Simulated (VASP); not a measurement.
# CdBr2 (P1) in VASP: single point with PBE

Aim: the single point of CdBr2 with PBE.

Program: VASP 6.6.1. These are calculated values, not measurements. Logs are shortened: lines on timing, memory, paths and dates and some standing lists are left out, and cuts for length are marked.

## (1) The crystal as given

The typed cell holds 6 atoms: a = 6.709 Å, b = 3.947 Å, c = 6.813 Å, α = 90.79°, β = 69.34°, γ = 91.02°.

The cell was built by a generator and needn't be a form met in nature.

## (2) Single point, PBE, collinear spin, zero start

Contents of INCAR:

```
ALGO = Normal
EDIFF = 1E-7
ENCUT = 520
GGA = PE
ISIF = 2
ISMEAR = -1
ISPIN = 2
LASPH = T
LCHARG = F
LORBIT = 11
LREAL = F
LWAVE = F
MAGMOM = 0 0 0 0 0 0
NBANDS = 39
NELM = 150
PREC = Accurate
SIGMA = 0.1
```

Contents of KPOINTS:

```
Automatic mesh
0
Gamma
  3 5 3
  0 0 0.5
```

Contents of POSCAR:

```
CdBr2
1.0
    5.8394880000      3.3019800000      0.0897620000
   -2.0034950000      3.4007050000     -0.0168040000
    2.0304450000      1.1185600000      6.4062210000
Cd Br
2 4
Direct
    0.9954070000      0.0115380000      0.9902300000
    0.5298810000      0.4952760000      0.9975180000
    0.2556260000      0.5182460000      0.7334700000
    0.7323590000      0.0151940000      0.7616770000
    0.2403500000      0.0047100000      0.2688460000
    0.7431990000      0.5083840000      0.2650590000
```

Potentials or basis: VASP PAW PBE potentials, release 64 (Cd, Br).

The run is started by

```bash
cat potpaw_PBE.64/Cd/POTCAR potpaw_PBE.64/Br/POTCAR > POTCAR
mpirun -np 1 vasp_std > vasp.out
```

OUTCAR:

```text
EDIFF = 1E-7
   ENCUT = 520
   GGA = PE
   ISIF = 2
   ISMEAR = -1
   ISPIN = 2
   LASPH = T
   LORBIT = 11
   LREAL = F
   NELM = 150
   PREC = Accurate

 ion  position               nearest neighbor table
   1  0.995  0.012  0.990-   4 2.73   3 2.79   3 2.82   6 2.83   6 2.84   5 2.92   2 3.67   2 3.68

   2  0.530  0.495  0.998-   4 2.55   4 2.66   6 2.68   5 2.89   5 2.96   3 3.00   1 3.67   1 3.68

   3  0.256  0.518  0.733-   1 2.79   1 2.82   2 3.00
   4  0.732  0.015  0.762-   2 2.55   2 2.66   1 2.73
   5  0.240  0.005  0.269-   2 2.89   1 2.92   2 2.96
   6  0.743  0.508  0.265-   2 2.68   1 2.83   1 2.84

  LATTYP: Found a triclinic cell.
 ALAT       =     6.7090050856
 B/A-ratio  =     1.1465857935
 C/A-ratio  =     0.5883186697
 COS(alpha) =     0.0032965006
 COS(beta)  =     0.0178180378
 COS(gamma) =     0.5597021454

  Lattice vectors:

 A1 = (  -5.8394880000,  -3.3019800000,  -0.0897620000)
 A2 = (  -3.8090430000,  -2.1834200000,   6.3164590000)
 A3 = (  -2.0034950000,   3.4007050000,  -0.0168040000)

Analysis of symmetry for initial positions (statically):
=====================================================================
 Subroutine PRICEL returns:
 Original cell was already a primitive cell.

 Routine SETGRP: Setting up the symmetry group for a
 triclinic supercell.

 Subroutine GETGRP returns: Found  1 space group operations
 (whereof  1 operations were pure point group operations)
 out of a pool of  2 trial point group operations.

The static configuration has the point symmetry C_1 .

Analysis of symmetry for dynamics (positions and initial velocities):
=====================================================================
 Subroutine PRICEL returns:
 Original cell was already a primitive cell.

 Routine SETGRP: Setting up the symmetry group for a
 triclinic supercell.

 Subroutine GETGRP returns: Found  1 space group operations
 (whereof  1 operations were pure point group operations)
 out of a pool of  2 trial point group operations.

The dynamic configuration has the point symmetry C_1 .

Analysis of structural, dynamic, and magnetic symmetry:
=====================================================================
 Subroutine PRICEL returns:
 Original cell was already a primitive cell.

 Routine SETGRP: Setting up the symmetry group for a
 triclinic supercell.

 Subroutine GETGRP returns: Found  1 space group operations
 (whereof  1 operations were pure point group operations)
 out of a pool of  2 trial point group operations.

The overall configuration has the point symmetry C_1 .

 Subroutine INISYM returns: Found  1 space group operations
 (whereof  1 operations are pure point group operations),
 and found     1 'primitive' translations

----------------------------------------------------------------------------------------

                                     Primitive cell

  volume of cell :     168.7736

  direct lattice vectors                    reciprocal lattice vectors
     5.839488000  3.301980000  0.089762000     0.129193540  0.075845446 -0.054190772
    -2.003495000  3.400705000 -0.016804000    -0.124739914  0.220572322  0.001023093
     2.030445000  1.118560000  6.406221000    -0.002137422 -0.000484145  0.156860256

  length of vectors
     6.709005086  3.947032947  6.812749142     0.159311463  0.253403319  0.156875565

  position of ions in fractional coordinates (direct lattice)
     0.995407000  0.011538000  0.990230000
     0.529881000  0.495276000  0.997518000
     0.255626000  0.518246000  0.733470000
     0.732359000  0.015194000  0.761677000
     0.240350000  0.004710000  0.268846000
     0.743199000  0.508384000  0.265059000

  ion indices of the primitive-cell ions
   primitive index   ion index
                 1           1
                 2           2
                 3           3
                 4           4
                 5           5
                 6           6

[... 32 lines left out ...]
  0.333333  0.200000  0.166667      2.000000
 -0.333333  0.200000  0.166667      2.000000
[... 15 lines left out ...]
  0.333333  0.400000  0.500000      2.000000
 -0.333333  0.400000  0.500000      2.000000
   k-points           NKPTS =     23   k-points in BZ     NKDIM =     23   number of bands    NBANDS=     39
   number of dos      NEDOS =    301   number of ions     NIONS =      6
   total plane-waves  NPLWV =  81000
   dimension x,y,z NGX =    50 NGY =   30 NGZ =   54
   dimension x,y,z NGXF=   100 NGYF=   60 NGZF=  108
   ions per type =               2   4
   NGX,Y,Z   is equivalent  to a cutoff of  12.39, 12.64, 13.18 a.u.
   NGXF,Y,Z  is equivalent  to a cutoff of  24.78, 25.27, 26.35 a.u.
 SYSTEM =  unknown system
   PREC   = accura    normal or accurate (medium, high low for compatibility)
   ISTART =      0    job   : 0-new  1-cont  2-samecut
   ICHARG =      2    charge: 1-file 2-atom 10-const
   ISPIN  =      2    spin polarized calculation?
   LNONCOLLINEAR =      F non collinear calculations
   LSORBIT =      F    spin-orbit coupling
   LASPH  =      T    aspherical Exc in radial PAW
   ENCUT  =  520.0 eV  38.22 Ry    6.18 a.u.  12.47  7.34 12.67*2*pi/ulx,y,z
   NELM   =    150;   NELMIN=  2; NELMDL= -5     # of ELM steps
   EDIFF  = 0.1E-06   stopping-criterion for ELM
   LREAL  =      F    real-space projection
   EDIFFG = 0.1E-05   stopping-criterion for IOM
   NSW    =      0    number of steps for IOM
   IBRION =     -1    ionic relax: 0-MD 1-quasi-New 2-CG
   NFREE  =      0    steps in history (QN), initial steepest desc. (CG)
   ISIF   =      2    stress and relaxation
   ISYM   =      2    0-nonsym 1-usesym 2-fastsym
   POTIM  = 0.5000    time-step for ionic-motion
   TEBEG  =    0.0;   TEEND  =   0.0 temperature during run
   PSTRESS=    0.0 pullay stress
   NELECT =      52.0000    total number of electrons
   NUPDOWN=      -1.0000    fix difference up-down
   EMIN   =  10.00;   EMAX   =-10.00  energy-range for DOS
   EFERMI =   0.00;   METHOD = LEGACY
   ISMEAR =    -1;   SIGMA  =   0.10  broadening in eV -4-tet -1-fermi 0-gaus
   EFERMI_NEDOS =   21; number of points for ismear=-14 and -15
   IALGO  =     38    algorithm
   IMIX   =      4    mixing-type and parameters
     AMIX     =   0.40;   BMIX     =  1.00
     AMIX_MAG =   1.60;   BMIX_MAG =  1.00
  volume/ion in A,a.u.               =      28.13       189.82
  Fermi-wavevector in a.u.,A,eV,Ry     =   1.105710  2.089488 16.634397  1.222594
  Thomas-Fermi vector in A             =   2.242200
   LORBIT       =     11    0 simple, 1 ext, 2 COOP (PROOUT), +10 PAW based schemes
   GGA     = PE    functional components
   LHFCALC =     F    Hartree Fock is set to
   AEXX    =    0.0000 exact exchange contribution
   IVDW    =     0    specifies the selected vdW correction
   LEPSILON=     F    determine dielectric tensor
   LRPA    =     F    only Hartree local field effects (RPA)
 spin polarized calculation
  energy-cutoff  :      520.00
  volume of cell :      168.77
 maximum number of plane-waves:      4558
 NGX is ok and might be reduce to    50
   NGX = 25   NGY = 15   NGZ = 25

 number of electron      52.0000000 magnetization      -0.0000000

 number of electron      52.0000000 magnetization       0.0000000

 Free energy of the ion-electron system (eV)
  ---------------------------------------------------
  ext. energy  EPLUGINS =         0.00000000
  ---------------------------------------------------
  free energy    TOTEN  =       -12.81285877 eV

  energy without entropy =      -12.81285819  energy(sigma->0) =      -12.81285848

 E-fermi :   1.7639     XC(G=0):  -8.8705

 val. band max:        0.2654020022   @ k =  -0.0000   0.0000   0.5000
 cond. band min:       3.0830647015   @ k =  -0.0000  -0.0000   0.1667
 fundamental gap:      2.8176626994
 Fermi energy:         1.7639171854

 spin component 1

 k-point     1 :      -0.0000   -0.0000    0.1667
  band No.  band energies     occupation
      1     -14.2335      1.00000
      2     -13.5139      1.00000
      3     -13.1199      1.00000
      4     -12.7446      1.00000
      5      -7.1979      1.00000
      6      -7.0656      1.00000
[... 932 lines left out ...]
     37      10.2629      0.00000
     38      10.6631      0.00000
 Fermi energy:         1.7639171854

 spin component 2

 k-point     1 :      -0.0000   -0.0000    0.1667
  band No.  band energies     occupation
      1     -14.2335      1.00000
      2     -13.5139      1.00000
      3     -13.1199      1.00000
      4     -12.7446      1.00000
      5      -7.1979      1.00000
      6      -7.0656      1.00000
[... 932 lines left out ...]
     37      10.2629      0.00000
     38      10.6631      0.00000
 [bands above 38 left out]

------------------------ aborting loop because EDIFF is reached ----------------------------------------

  FORCE on cell =-STRESS in cart. coord.  units (eV):
  Direction    XX          YY          ZZ          XY          YZ          ZX
  --------------------------------------------------------------------------------------
  -------------------------------------------------------------------------------------
  Total        3.5365322      3.7493844      1.7432275     -0.1302146      0.4911943     -0.5874631
  in kB       33.5724921     35.5931095     16.5485535     -1.2361340      4.6629337     -5.5768193
  external PRESSURE =      28.5713850 kB  Pullay stress =       0.0000000 kB

 VOLUME and BASIS-vectors are now :
 -----------------------------------------------------------------------------
  energy-cutoff  :      520.00
  volume of cell :      168.77
      direct lattice vectors                 reciprocal lattice vectors
     5.839488000  3.301980000  0.089762000     0.129193540  0.075845446 -0.054190772
    -2.003495000  3.400705000 -0.016804000    -0.124739914  0.220572322  0.001023093
     2.030445000  1.118560000  6.406221000    -0.002137422 -0.000484145  0.156860256

 POSITION                                       TOTAL-FORCE (eV/Angst)
 -----------------------------------------------------------------------------------
      7.80016      4.43368      6.43279         0.698179      0.408888      0.291865
      4.12736      4.54973      6.42956        -1.373733     -0.321610      1.064713
      1.94369      3.42690      4.71301        -0.038374     -0.077025      0.473192
      5.79270      3.32189      4.94495         0.543947     -0.129151     -1.036838
      1.93996      1.11037      1.74378        -0.057318     -0.039536     -0.672480
      3.85954      4.47938      1.75619         0.227298      0.158435     -0.120452
 -----------------------------------------------------------------------------------
    total drift:                               -0.000672      0.001323      0.000182

  FREE ENERGIE OF THE ION-ELECTRON SYSTEM (eV)
  ---------------------------------------------------
  free  energy   TOTEN  =       -12.8128587661 eV

  energy  without entropy=      -12.8128581901  energy(sigma->0) =      -12.81285848

 total charge

# of ion       s       p       d       tot
------------------------------------------
    1        0.354   0.229   9.600  10.183
    2        0.367   0.261   9.605  10.233
    3        1.618   3.218   0.012   4.848
    4        1.620   3.251   0.023   4.893
    5        1.617   3.215   0.010   4.843
    6        1.619   3.225   0.015   4.860
--------------------------------------------------
tot          7.196  13.399  19.265  39.860

 magnetization (x)

# of ion       s       p       d       tot
------------------------------------------
    1        0.000   0.000   0.000   0.000
    2        0.000   0.000   0.000   0.000
    3       -0.000  -0.000  -0.000  -0.000
    4       -0.000  -0.000  -0.000  -0.000
    5        0.000  -0.000  -0.000  -0.000
    6        0.000  -0.000  -0.000  -0.000
--------------------------------------------------
tot         -0.000  -0.000   0.000  -0.000
```

Wall time 4.3 min (1 thread of Intel Xeon Platinum 8259CL at 2.50GHz (Skylake/Cascade Lake), shared host); peak memory 0.44 GiB.

What came out:

* Free energy: -12.8129 eV
* Pressure: 2.9 GPa
* Largest force: 1.768 eV/Å
* Band gap on the k mesh: 2.82 eV, indirect (least direct gap 2.84 eV)
* Net moment: 0.00 μB per cell
* Valence electrons inside the program's atomic spheres: Cd 10.18, 10.23; Br 4.85, 4.89, 4.84, 4.86

Forces in eV/Å, atoms in the order of the input:
```
Cd   0.698  0.409  0.292
Cd  -1.374 -0.322  1.065
Br  -0.038 -0.077  0.473
Br   0.544 -0.129 -1.037
Br  -0.057 -0.040 -0.672
Br   0.227  0.158 -0.120
```

Caveat: forces of over 1 eV/Å show positions far from the minimum, so gaps and moduli don't describe the material at rest. A k mesh can miss the band edges.
